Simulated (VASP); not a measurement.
```xyz
3
Lattice="2.9914 0.0000 0.0000 -1.4957 2.5906 0.0000 0.0000 0.0000 3.2625" Properties=species:S:1:pos:R:3 pbc="T T T"
Al    -0.0505    -0.0614    -0.0278
B      1.5864     0.7965     1.6534
B     -0.0402     1.8556     1.6370
```

These are PBE GGA, VASP's PBE PAW potentials (set 64) (plane waves; VASP) values and carry that method's errors. Run with 400 eV cut-off, 10×10×8 Γ-centred mesh, Fermi-Dirac smearing of 0.14 eV, potentials Al B.

At this cut-off the stress carries a Pulay error, which pulls relaxed volumes low.

Problem. Give the force on each atom (eV/Å).

Solution. 
```json
[
 {"atom": "Al1", "Fx": "0.323", "Fy": "0.230", "Fz": "0.379"},
 {"atom": "B2", "Fx": "-1.308", "Fy": "4.297", "Fz": "-0.235"},
 {"atom": "B3", "Fx": "0.985", "Fy": "-4.527", "Fz": "-0.144"}
]
```

Problem. Give the stress tensor in GPa (positive for a compressed cell).

Solution. 
```
 4.65   1.59   0.75
 1.59  21.79   0.65
 0.75   0.65   6.82
```
The pressure is its mean diagonal, 11.08 GPa.

The structure comes from a computed database's AlB2 entry; how it stands against other phases isn't given here. The cell was not relaxed at this level, atoms are displaced from their ideal sites. The electron count is odd and the run is not spin-polarised, which forces a metal.
